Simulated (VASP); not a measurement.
OSZICAR of a VASP run on Sr11Ti12O36:

### OSZICAR
```
...
RMM:   6    -0.460754829322E+03    0.87453E-04   -0.13065E-04  1104   0.258E-02    0.213E-02
RMM:   7    -0.460754866693E+03   -0.37371E-04   -0.67308E-05   849   0.160E-02    0.898E-03
RMM:   8    -0.460754869702E+03   -0.30089E-05   -0.29889E-05   671   0.974E-03
  16 F= -.46075487E+03 E0= -.46074433E+03  d E =-.560472E-03  mag=     3.0000
       N       E                     dE             d eps       ncg     rms          rms(c)
DAV:   1    -0.460752758547E+03    0.21081E-02   -0.10679E+00   920   0.233E+00    0.253E-01
RMM:   2    -0.460755183886E+03   -0.24253E-02   -0.23367E-02   916   0.389E-01    0.506E-01
RMM:   3    -0.460754986774E+03    0.19711E-03   -0.53323E-03  1097   0.173E-01    0.150E-01
RMM:   4    -0.460755230252E+03   -0.24348E-03   -0.12038E-03  1306   0.769E-02    0.107E-01
RMM:   5    -0.460755351404E+03   -0.12115E-03   -0.49069E-04  1262   0.462E-02    0.218E-01
RMM:   6    -0.460755138580E+03    0.21282E-03   -0.28785E-04  1201   0.392E-02    0.329E-02
RMM:   7    -0.460755225119E+03   -0.86539E-04   -0.12780E-04  1141   0.236E-02    0.140E-02
RMM:   8    -0.460755232892E+03   -0.77736E-05   -0.71515E-05   797   0.130E-02
  17 F= -.46075523E+03 E0= -.46074463E+03  d E =-.923662E-03  mag=     3.0000
       N       E                     dE             d eps       ncg     rms          rms(c)
DAV:   1    -0.460754901330E+03    0.32379E-03   -0.38489E-01   928   0.140E+00    0.128E-01
RMM:   2    -0.460755666436E+03   -0.76511E-03   -0.82539E-03   920   0.235E-01    0.150E-01
RMM:   3    -0.460755839010E+03   -0.17257E-03   -0.20114E-03  1150   0.102E-01    0.101E-01
RMM:   4    -0.460755852952E+03   -0.13942E-04   -0.45174E-04  1279   0.462E-02    0.625E-02
RMM:   5    -0.460755844421E+03    0.85308E-05   -0.17219E-04  1153   0.268E-02    0.371E-02
RMM:   6    -0.460755846282E+03   -0.18608E-05   -0.10769E-04  1023   0.187E-02    0.136E-02
RMM:   7    -0.460755849620E+03   -0.33379E-05   -0.40622E-05   718   0.111E-02
  18 F= -.46075585E+03 E0= -.46074525E+03  d E =-.616728E-03  mag=     3.0000
       N       E                     dE             d eps       ncg     rms          rms(c)
DAV:   1    -0.460752030077E+03    0.38162E-02   -0.18313E+00   920   0.306E+00    0.281E-01
RMM:   2    -0.460755606473E+03   -0.35764E-02   -0.38779E-02   915   0.511E-01    0.318E-01
RMM:   3    -0.460756426649E+03   -0.82018E-03   -0.92811E-03  1120   0.221E-01    0.223E-01
RMM:   4    -0.460756470842E+03   -0.44194E-04   -0.19970E-03  1291   0.999E-02    0.139E-01
RMM:   5    -0.460756423165E+03    0.47677E-04   -0.69772E-04  1256   0.566E-02    0.819E-02
RMM:   6    -0.460756422252E+03    0.91326E-06   -0.41455E-04  1267   0.390E-02    0.268E-02
RMM:   7    -0.460756437936E+03   -0.15684E-04   -0.16388E-04  1159   0.211E-02    0.184E-02
RMM:   8    -0.460756444181E+03   -0.62450E-05   -0.86530E-05   899   0.142E-02
  19 F= -.46075644E+03 E0= -.46074588E+03  d E =-.121129E-02  mag=     3.0000
       N       E                     dE             d eps       ncg     rms          rms(c)
DAV:   1    -0.460756332017E+03    0.10592E-03   -0.22303E-01   928   0.107E+00    0.936E-02
RMM:   2    -0.460756773568E+03   -0.44155E-03   -0.48232E-03   946   0.178E-01    0.742E-02
RMM:   3    -0.460756884863E+03   -0.11130E-03   -0.11253E-03  1204   0.760E-02    0.518E-02
RMM:   4    -0.460756909584E+03   -0.24721E-04   -0.31330E-04  1245   0.369E-02    0.795E-02
RMM:   5    -0.460756896975E+03    0.12608E-04   -0.12347E-04  1115   0.211E-02    0.296E-02
RMM:   6    -0.460756900914E+03   -0.39391E-05   -0.74131E-05   915   0.157E-02
  20 F= -.46075690E+03 E0= -.46074631E+03  d E =-.456733E-03  mag=     3.0000
       N       E                     dE             d eps       ncg     rms          rms(c)
DAV:   1    -0.460752861324E+03    0.40357E-02   -0.19961E+00   920   0.321E+00    0.281E-01
RMM:   2    -0.460756604259E+03   -0.37429E-02   -0.41113E-02   913   0.527E-01    0.226E-01
RMM:   3    -0.460757538775E+03   -0.93452E-03   -0.94027E-03  1131   0.225E-01    0.157E-01
RMM:   4    -0.460757730769E+03   -0.19199E-03   -0.23986E-03  1281   0.108E-01    0.247E-01
RMM:   5    -0.460757579334E+03    0.15144E-03   -0.79582E-04  1284   0.587E-02    0.889E-02
RMM:   6    -0.460757604070E+03   -0.24736E-04   -0.45966E-04  1279   0.409E-02    0.519E-02
RMM:   7    -0.460757623896E+03   -0.19826E-04   -0.21388E-04  1245   0.246E-02    0.271E-02
RMM:   8    -0.460757633547E+03   -0.96510E-05   -0.11193E-04   892   0.155E-02    0.188E-02
RMM:   9    -0.460757636453E+03   -0.29066E-05   -0.55037E-05   835   0.126E-02
  21 F= -.46075764E+03 E0= -.46074708E+03  d E =-.119227E-02  mag=     3.0000
       N       E                     dE             d eps       ncg     rms          rms(c)
DAV:   1    -0.460757375462E+03    0.25808E-03   -0.12562E-01   960   0.806E-01    0.691E-02
RMM:   2    -0.460757626305E+03   -0.25084E-03   -0.27268E-03   961   0.133E-01    0.559E-02
RMM:   3    -0.460757686767E+03   -0.60462E-04   -0.62498E-04  1197   0.562E-02    0.339E-02
RMM:   4    -0.460757697034E+03   -0.10267E-04   -0.16588E-04  1144   0.269E-02    0.446E-02
RMM:   5    -0.460757696317E+03    0.71769E-06   -0.75463E-05   845   0.150E-02
  22 F= -.46075770E+03 E0= -.46074713E+03  d E =-.125214E-02  mag=     3.0000
       N       E                     dE             d eps       ncg     rms          rms(c)
DAV:   1    -0.460757316169E+03    0.38087E-03   -0.38150E-01   960   0.140E+00    0.131E-01
RMM:   2    -0.460758041530E+03   -0.72536E-03   -0.79760E-03   916   0.234E-01    0.159E-01
RMM:   3    -0.460758215938E+03   -0.17441E-03   -0.19811E-03  1132   0.101E-01    0.962E-02
RMM:   4    -0.460758232539E+03   -0.16601E-04   -0.44864E-04  1274   0.454E-02    0.679E-02
RMM:   5    -0.460758224644E+03    0.78949E-05   -0.17403E-04  1160   0.265E-02    0.425E-02
RMM:   6    -0.460758224987E+03   -0.34288E-06   -0.10014E-04  1018   0.181E-02    0.110E-02
RMM:   7    -0.460758228625E+03   -0.36377E-05   -0.39334E-05   695   0.106E-02
  23 F= -.46075823E+03 E0= -.46074771E+03  d E =-.532308E-03  mag=     3.0000
       N       E                     dE             d eps       ncg     rms          rms(c)
DAV:   1    -0.460753323281E+03    0.49017E-02   -0.22590E+00   952   0.342E+00    0.316E-01
RMM:   2    -0.460757712724E+03   -0.43894E-02   -0.47717E-02   913   0.572E-01    0.396E-01
RMM:   3    -0.460758683845E+03   -0.97112E-03   -0.11372E-02  1122   0.248E-01    0.231E-01
RMM:   4    -0.460758785693E+03   -0.10185E-03   -0.24984E-03  1309   0.110E-01    0.157E-01
RMM:   5    -0.460758727938E+03    0.57755E-04   -0.87459E-04  1279   0.619E-02    0.917E-02
RMM:   6    -0.460758728770E+03   -0.83218E-06   -0.47585E-04  1307   0.415E-02    0.277E-02
RMM:   7    -0.460758746338E+03   -0.17569E-04   -0.19641E-04  1261   0.228E-02    0.189E-02
RMM:   8    -0.460758755087E+03   -0.87488E-05   -0.11810E-04   963   0.152E-02    0.151E-02
RMM:   9    -0.460758759217E+03   -0.41296E-05   -0.69544E-05   914   0.134E-02
  24 F= -.46075876E+03 E0= -.46074833E+03  d E =-.106290E-02  mag=     3.0000
       N       E                     dE             d eps       ncg     rms          rms(c)
DAV:   1    -0.460757915238E+03    0.83985E-03   -0.55681E-01   952   0.171E+00    0.175E-01
RMM:   2    -0.460759170336E+03   -0.12551E-02   -0.12374E-02   920   0.289E-01    0.356E-01
RMM:   3    -0.460759129104E+03    0.41232E-04   -0.29529E-03  1140   0.128E-01    0.105E-01
RMM:   4    -0.460759257352E+03   -0.12825E-03   -0.69586E-04  1324   0.583E-02    0.687E-02
RMM:   5    -0.460759284974E+03   -0.27622E-04   -0.27866E-04  1273   0.328E-02    0.114E-01
RMM:   6    -0.460759235660E+03    0.49315E-04   -0.16133E-04  1204   0.253E-02    0.283E-02
RMM:   7    -0.460759261311E+03   -0.25651E-04   -0.75577E-05   902   0.171E-02    0.815E-03
RMM:   8    -0.460759265158E+03   -0.38470E-05   -0.49056E-05   735   0.110E-02
  25 F= -.46075927E+03 E0= -.46074888E+03  d E =-.505941E-03  mag=     3.0000
       N       E                     dE             d eps       ncg     rms          rms(c)
DAV:   1    -0.460755684284E+03    0.35770E-02   -0.16580E+00   952   0.294E+00    0.305E-01
RMM:   2    -0.460759393302E+03   -0.37090E-02   -0.36418E-02   915   0.498E-01    0.627E-01
RMM:   3    -0.460759216837E+03    0.17646E-03   -0.86057E-03  1096   0.222E-01    0.181E-01
RMM:   4    -0.460759605883E+03   -0.38905E-03   -0.19223E-03  1317   0.992E-02    0.120E-01
RMM:   5    -0.460759694331E+03   -0.88448E-04   -0.72371E-04  1291   0.561E-02    0.205E-01
RMM:   6    -0.460759524208E+03    0.17012E-03   -0.40105E-04  1312   0.427E-02    0.469E-02
RMM:   7    -0.460759603284E+03   -0.79076E-04   -0.17931E-04  1305   0.277E-02    0.126E-02
RMM:   8    -0.460759613259E+03   -0.99749E-05   -0.11994E-04   924   0.154E-02    0.866E-03
RMM:   9    -0.460759617940E+03   -0.46813E-05   -0.58350E-05   860   0.127E-02
  26 F= -.46075962E+03 E0= -.46074932E+03  d E =-.858723E-03  mag=     3.0000
       N       E                     dE             d eps       ncg     rms          rms(c)
DAV:   1    -0.460758455196E+03    0.11581E-02   -0.73962E-01   952   0.197E+00    0.225E-01
RMM:   2    -0.460760249953E+03   -0.17948E-02   -0.16954E-02   920   0.338E-01    0.518E-01
RMM:   3    -0.460759900705E+03    0.34925E-03   -0.40232E-03  1126   0.153E-01    0.135E-01
RMM:   4    -0.460760165431E+03   -0.26473E-03   -0.93430E-04  1304   0.697E-02    0.892E-02
RMM:   5    -0.460760228457E+03   -0.63027E-04   -0.36967E-04  1287   0.408E-02    0.153E-01
RMM:   6    -0.460760133278E+03    0.95179E-04   -0.23287E-04  1263   0.319E-02    0.410E-02
RMM:   7    -0.460760175773E+03   -0.42495E-04   -0.10200E-04  1113   0.217E-02    0.861E-03
RMM:   8    -0.460760181252E+03   -0.54791E-05   -0.67124E-05   800   0.125E-02
  27 F= -.46076018E+03 E0= -.46074995E+03  d E =-.563312E-03  mag=     3.0000
```

Task: Which electronic solver shows in the log?

Result: Each ionic step opens with blocked Davidson (DAV) and goes on with RMM-DIIS (RMM), the pattern of ALGO = Fast. The INCAR had ALGO = Fast.

Task: How was spin treated?

Result: Collinear spin (ISPIN = 2): the summary line carries one mag value, 3.00 μB in the cell.

Task: Can the final energy be trusted as converged?

Result: The calculation finished and met its thresholds. It stopped with EDIFF = 1E-5, NELM = 100, NSW = 120 and EDIFFG = -0.03 after 27 ionic steps (PBE GGA, plane waves, VASP's PBE PAW potentials (set 64)).  The cell is charged, with a uniform compensating background. The supercell is sampled at Γ alone, which is coarse: total energies, pressure and levels can be off, energies of defects by several tenths of an eV.

The cell is a supercell with a defect, built from SrTiO3 (cubic perovskite, the ideal cubic form; the compound distorts at low or room temperature): vac_Sr, charge -1. The total moment is imposed (NUPDOWN), so this need not be the lowest spin state.
